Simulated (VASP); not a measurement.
Output of a VASP run:

### OSZICAR
```
...
DAV:   2    -0.594452906348E+01   -0.18143E+03   -0.17953E+03  5200   0.337E+02
DAV:   3    -0.219214094113E+02   -0.15977E+02   -0.15672E+02  7152   0.936E+01
DAV:   4    -0.223293094939E+02   -0.40790E+00   -0.40775E+00  5736   0.151E+01
DAV:   5    -0.223456609927E+02   -0.16351E-01   -0.16351E-01  7216   0.247E+00    0.132E+01
RMM:   6    -0.203069207097E+02    0.20387E+01   -0.19524E+01  5921   0.361E+01    0.594E+00
RMM:   7    -0.194223765320E+02    0.88454E+00   -0.21366E+00  5544   0.156E+01    0.386E+00
RMM:   8    -0.194736699562E+02   -0.51293E-01   -0.18731E+00  5949   0.962E+00    0.213E+00
RMM:   9    -0.194317772186E+02    0.41893E-01   -0.49368E-01  5677   0.734E+00    0.117E+00
RMM:  10    -0.194287135633E+02    0.30637E-02   -0.16651E-01  6589   0.264E+00    0.365E-01
RMM:  11    -0.194331760325E+02   -0.44625E-02   -0.70768E-02  6735   0.157E+00    0.169E-01
RMM:  12    -0.194377379123E+02   -0.45619E-02   -0.49549E-02  6950   0.109E+00    0.221E-01
RMM:  13    -0.194427307439E+02   -0.49928E-02   -0.42061E-02  6674   0.991E-01    0.636E-01
RMM:  14    -0.194414947962E+02    0.12359E-02   -0.14324E-02  6086   0.920E-01    0.185E-01
RMM:  15    -0.194421979435E+02   -0.70315E-03   -0.80895E-03  6908   0.430E-01    0.182E-01
RMM:  16    -0.194423967330E+02   -0.19879E-03   -0.26241E-03  6619   0.274E-01    0.177E-01
RMM:  17    -0.194425378064E+02   -0.14107E-03   -0.16454E-03  6299   0.198E-01    0.174E-01
RMM:  18    -0.194426123215E+02   -0.74515E-04   -0.84905E-04  5793   0.141E-01    0.179E-01
RMM:  19    -0.194427001771E+02   -0.87856E-04   -0.65883E-04  5945   0.138E-01    0.243E-01
RMM:  20    -0.194427865945E+02   -0.86417E-04   -0.37728E-03  7158   0.558E-01    0.296E-01
RMM:  21    -0.194426318266E+02    0.15477E-03   -0.54015E-04  5606   0.213E-01    0.108E-01
RMM:  22    -0.194426153355E+02    0.16491E-04   -0.41452E-04  5793   0.162E-01    0.335E-02
RMM:  23    -0.194426188328E+02   -0.34973E-05   -0.84209E-05  4883   0.641E-02
   1 F= -.19442619E+02 E0= -.19442717E+02  d E =-.194426E+02
       N       E                     dE             d eps       ncg     rms          rms(c)
DAV:   1    -0.194526015625E+02   -0.99862E-02   -0.76766E-01  5080   0.422E+00    0.306E-01
RMM:   2    -0.194546880229E+02   -0.20865E-02   -0.25678E-02  5144   0.108E+00    0.236E-01
RMM:   3    -0.194547513533E+02   -0.63330E-04   -0.35597E-03  5639   0.504E-01    0.118E-01
RMM:   4    -0.194547720868E+02   -0.20734E-04   -0.78132E-04  6023   0.203E-01    0.858E-02
RMM:   5    -0.194547793512E+02   -0.72644E-05   -0.31692E-04  5881   0.138E-01    0.171E-02
RMM:   6    -0.194547874246E+02   -0.80734E-05   -0.11755E-04  5613   0.739E-02    0.675E-03
RMM:   7    -0.194547900831E+02   -0.26585E-05   -0.44407E-05  4173   0.437E-02
   2 F= -.19454790E+02 E0= -.19454845E+02  d E =-.121713E-01
       N       E                     dE             d eps       ncg     rms          rms(c)
DAV:   1    -0.194564792532E+02   -0.16918E-02   -0.38888E-01  4736   0.300E+00    0.221E-01
RMM:   2    -0.194575827275E+02   -0.11035E-02   -0.13419E-02  5211   0.777E-01    0.161E-01
RMM:   3    -0.194576466410E+02   -0.63913E-04   -0.20256E-03  5687   0.370E-01    0.815E-02
RMM:   4    -0.194576543917E+02   -0.77507E-05   -0.42953E-04  5759   0.154E-01    0.628E-02
RMM:   5    -0.194576586153E+02   -0.42236E-05   -0.20250E-04  5502   0.107E-01    0.117E-02
RMM:   6    -0.194576637758E+02   -0.51605E-05   -0.78359E-05  5187   0.574E-02
   3 F= -.19457664E+02 E0= -.19457702E+02  d E =-.150449E-01
```

File OUTCAR:
```
------------------------ aborting loop because EDIFF is reached ----------------------------------------
  FORCE on cell =-STRESS in cart. coord.  units (eV):
  Direction    XX          YY          ZZ          XY          YZ          ZX
  --------------------------------------------------------------------------------------
  Total       -0.1079280     -0.1079281      0.0423139     -0.0000000     -0.0000000      0.0000000
  in kB       -2.7832812     -2.7832814      1.0912029     -0.0000000     -0.0000000      0.0000000
  external PRESSURE =      -1.4917865 kB  Pullay stress =       0.0000000 kB
  volume of cell :       62.13
      direct lattice vectors                 reciprocal lattice vectors
     3.481683576  0.000000000  0.000000000     0.287217370  0.165825022  0.000000000
    -1.740841788  3.015226492  0.000000000     0.000000000  0.331650044  0.000000000
     0.000000000  0.000000000  5.918049176     0.000000000  0.000000000  0.168974601
  FREE ENERGIE OF THE ION-ELECTRON SYSTEM (eV)
  ---------------------------------------------------
  free  energy   TOTEN  =       -19.4576637758 eV

  energy  without entropy=      -19.4577777867  energy(sigma->0) =      -19.45770178

 reached required accuracy - stopping structural energy minimisation
```
(Selected blocks of OUTCAR.)

### POSCAR
```
TiSe2
1
    3.4816835760     0.0000000000     0.0000000000
   -1.7408417879     3.0152264919     0.0000000000
    0.0000000000     0.0000000000     5.9180491762
Ti Se
1 2
Direct
  0.0000000000   0.0000000000   0.0000000000
  0.3333330000   0.6666670000   0.2550000000
  0.6666670000   0.3333330000   0.7450000000
```

Task: Write an INCAR and KPOINTS that could have produced this output.

Result: Several could match; the one computed here: the input of the run itself, PBEsol GGA, plane waves, VASP's PBE PAW potentials (set 64).

**KPOINTS**
```
Automatic mesh
0
Gamma
14 14 7
0 0 0
```

INCAR:
```
LASPH = .TRUE.   # aspherical one-centre terms
GGA = PS   # PBEsol
LCHARG = .FALSE.
ISMEAR = 1   # Methfessel-Paxton
EDIFFG = -0.03   # ionic stop
ISIF = 2   # forces and stress, cell fixed
EDIFF = 1E-5
SYSTEM = TiSe2
LMAXMIX = 4
NELM = 100   # most electronic steps
PREC = Normal
IBRION = 2
LWAVE = .FALSE.
NELMIN = 4
SIGMA = 0.1
NSW = 20
LREAL = .FALSE.
ALGO = Fast   # Davidson, then RMM-DIIS
ENCUT = 400   # plane-wave cut-off (eV)
```

POTCAR, in this order: Ti_sv Se (PBE.64 set). Program: vasp_std.

Without a dispersion term in the relaxation, distances and binding between the weakly bound layers, chains or molecules are unreliable, and so is what depends on them.

The compound is TiSe2 in the 1T layered structure. This run relaxes the ions in a fixed cell. Symmetry was kept, so distortions that lower it aren't found.
